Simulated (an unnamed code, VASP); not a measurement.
# Ga2Te2MoS3 (2H-MoTe2 under alpha-Ga2S3 ferroelectric layer, AA'): VASP beside the unnamed code, part 2 of 2

Wanted: the spread between two codes on one cell, functional and k mesh. The cell is taken from a series of runs on this material, whose earlier steps may have relaxed, scaled, displaced or heated it; both programs get it as it stands.

VASP 6.6.1 and the unnamed code.

So far: Set-up; the unnamed code: single point, PBE with D3(BJ); VASP: single point, PBE with D3(BJ).

## 3. VASP: single point, PBE with D3(BJ) (continued)

Level of this step: PBE with D3(BJ), no spin polarisation; plane waves and PAW (Te, Mo_sv, S, Ga_d) (VASP).

Numbers of over 12 decimals in the logs are rounded to 6 here.

Parts of OUTCAR (step 3):

```text
ion  position               nearest neighbor table
   1  0.333  0.667  0.287-   3 2.73   3 2.73   3 2.73   2 3.59
   2  0.333  0.667  0.401-   3 2.73   3 2.73   3 2.73   1 3.59
   3  0.000  0.000  0.344-   2 2.73   2 2.73   2 2.73   1 2.73   1 2.73   1 2.73
   4  0.333  0.667  0.523-   7 2.32   7 2.32   7 2.32
   5  0.000  0.000  0.627-   7 2.20   8 2.57   8 2.57   8 2.57
   6  0.333  0.667  0.713-   8 2.36   8 2.36   8 2.36
   7  0.000  0.000  0.557-   5 2.20   4 2.32   4 2.32   4 2.32
   8  0.667  0.333  0.676-   6 2.36   6 2.36   6 2.36   5 2.57   5 2.57   5 2.57

  LATTYP: Found a hexagonal cell.
 ALAT       =     3.5607960968
 C/A-ratio  =     8.8190150667

 Subroutine GETGRP returns: Found  6 space group operations
 (whereof  6 operations were pure point group operations)

The static configuration has the point symmetry C_3v.

 Found     37 irreducible k-points:

   k-points           NKPTS =     37   k-points in BZ     NKDIM =     37   number of bands    NBANDS=     43

   dimension x,y,z NGX =    24 NGY =   24 NGZ =  210
   dimension x,y,z NGXF=    48 NGYF=   48 NGZF=  420

   ENCUT  =  400.0 eV  29.40 Ry    5.42 a.u.   5.81  5.81 51.21*2*pi/ulx,y,z

   NELECT =      70.0000    total number of electrons

 k-points in reciprocal lattice and weights: Automatic mesh
   0.00000000  0.00000000  0.00000000       0.003
   0.05555556 -0.00000000  0.00000000       0.019
   0.11111111 -0.00000000  0.00000000       0.019
   0.16666667  0.00000000  0.00000000       0.019
   0.22222222  0.00000000  0.00000000       0.019
   0.27777778  0.00000000  0.00000000       0.019
   0.33333333 -0.00000000  0.00000000       0.019
   0.38888889 -0.00000000  0.00000000       0.019
   0.44444444  0.00000000  0.00000000       0.019
[...]
0.33333333  0.27777778  0.00000000       0.037
   0.33333333  0.33333333  0.00000000       0.006

 dipolmoment           0.000000      0.000000      0.087772 electrons x Angstroem

 average (electrostatic) potential at core
       1 -93.8715       2 -93.8670       3 -81.1934       4 -91.9652       5 -90.8389
       6 -90.4338       7 -70.7404       8 -69.7527

 E-fermi :   0.7614

 k-point     1 :       0.0000    0.0000    0.0000
  band No.  band energies     occupation
    ...
     31      -0.4089      2.00000
     32      -0.4089      2.00000
     33      -0.2743      2.00000
     34      -0.2743      2.00000
     35      -0.1250      2.00000
     36       1.8253      0.00000
     37       3.1589      0.00000
     38       3.2828      0.00000
     39       3.2828      0.00000
     40       3.5718      0.00000
    ...

 k-point     2 :       0.0556   -0.0000    0.0000
  band No.  band energies     occupation
    ...
     31      -0.5794      2.00000
     32      -0.5744      2.00000
     33      -0.3500      2.00000
     34      -0.1798      2.00000
     35      -0.1275      2.00000
     36       2.0078      0.00000
     37       3.0936      0.00000
     38       3.3088      0.00000
     39       3.3206      0.00000
     40       3.3223      0.00000
    ...

 k-point     3 :       0.1111   -0.0000    0.0000
  band No.  band energies     occupation
    ...
     31      -0.8403      2.00000
     32      -0.6662      2.00000
     33      -0.4738      2.00000
     34      -0.1540      2.00000
     35      -0.1131      2.00000
     36       2.3658      0.00000
     37       2.7063      0.00000
     38       2.7764      0.00000
     39       3.2291      0.00000
     40       3.4252      0.00000
    ...

 Edisp (eV)   -2.62525

  Total      -0.23211    -0.23211    -0.21034    -0.00000     0.00000     0.00000
  in kB      -1.07846    -1.07846    -0.97735    -0.00000     0.00000     0.00000
  external pressure =       -1.04 kB  Pullay stress =        0.00 kB

  energy-cutoff  :      400.00
  volume of cell :      344.82
      direct lattice vectors                 reciprocal lattice vectors
     3.560796097  0.000000000  0.000000000     0.280836075  0.162140784  0.000000000
    -1.780398048  3.083739877  0.000000000     0.000000000  0.324281567  0.000000000
     0.000000000  0.000000000 31.402714427     0.000000000  0.000000000  0.031844381

 POSITION                                       TOTAL-FORCE (eV/Angst)
 -----------------------------------------------------------------------------------
     -0.00000      2.05583      9.00000        -0.000000      0.000000     -0.015793
     -0.00000      2.05583     12.59008         0.000000     -0.000000      0.015233
      0.00000      0.00000     10.79528         0.000000     -0.000000     -0.001372
     -0.00000      2.05583     16.41602        -0.000000      0.000000     -0.003288
      0.00000      0.00000     19.69755        -0.000000     -0.000000     -0.035362
     -0.00000      2.05583     22.40271         0.000000     -0.000000     -0.001459
      0.00000      0.00000     17.49759        -0.000000      0.000000      0.024558
      1.78040      1.02791     21.23992         0.000000     -0.000000      0.017483
 -----------------------------------------------------------------------------------
    total drift:                                0.000000     -0.000000     -0.000086

  FREE ENERGIE OF THE ION-ELECTRON SYSTEM (eV)
  ---------------------------------------------------
  free  energy   TOTEN  =       -41.7021553204 eV

  energy  without entropy=      -41.7021553203  energy(sigma->0) =      -41.70215532

 vacuum level on the upper side and lower side of the slab         6.597         5.151

 total charge
# of ion       s       p       d       tot
------------------------------------------
    1        1.383   1.977   0.059   3.419
    2        1.385   1.979   0.059   3.423
    3        2.252   6.143   3.965  12.360
    4        1.348   2.387   0.000   3.736
    5        1.344   2.405   0.000   3.749
    6        1.353   2.368   0.000   3.721
    7        0.835   0.793  10.062  11.690
    8        0.778   0.689  10.071  11.537
--------------------------------------------------
tot         10.679  18.740  24.217  53.636

[... 3 further parts left out ...]
```

This run has no spin polarisation, so a moment on Mo, if there is one, isn't seen.

## 4. Comparison

Known differences besides the potentials themselves: the data sets hold 90 valence electrons in the unnamed code (on its default PAW (the set named soft_2) files) and 70 in VASP; the cutoff is 420 eV in the unnamed code and 400 eV in VASP. Total energies have different zeros and are not compared.

The two programs side by side:

```
              quantity  unnamed  VASP  difference
gap on the k mesh (eV)   1.056  1.055      +0.001
```

A gap on the mesh is an upper bound, since the band edges may lie between its points. Where the cell holds vacuum, a pressure given here is an average over it and none of the material.

## 5. Outcome

```json
{"difference in gap on the k mesh (single point, PBE with D3(BJ))": "0.0011 eV"}
```

What this shows: The difference in gap on the k mesh is 0.0011 eV (single point, PBE with D3(BJ)), within the 0.08 eV picked in this series as the mark of a large difference. The data sets hold unlike numbers of valence electrons (90 in the unnamed code and 70 in VASP), so part of the differences may come from the potentials. Such differences can come from data sets, numerical settings and the points named under the comparisons, not from the functional's error against experiment.

Measured cost of the runs behind these results (Ga2Te2MoS3, 8 atoms, k-mesh 18×18×1), on shared hosts:

| program | run | level | cutoff | hardware | wall time |
| --- | --- | --- | --- | --- | --- |
| VASP | SCF | PBE+D3(BJ) | 400 eV | 2 MPI ranks of Intel Xeon Platinum 8488C (Sapphire Rapids) | not given |
| unnamed code | SCF, bands and DOS | PBE-D3(BJ) | 420 eV | 4 threads of Intel Xeon at 2.70GHz | 40 s |

[Lines on the potential files, build, host, timing and source positions are cut from VASP's logs without a mark.]

[Logs are printed without paths, hosts, clocks, repeated set-up lines and the standing remarks that a program may print on its own settings, such as how far it seeks lower states.]

[Hosts, paths, dates, database ids (printed as entryN), source tags and the programs' standing remarks are cut or masked in the printed files.]

[VASP runs that did not converge can be left out without a line of their own.]
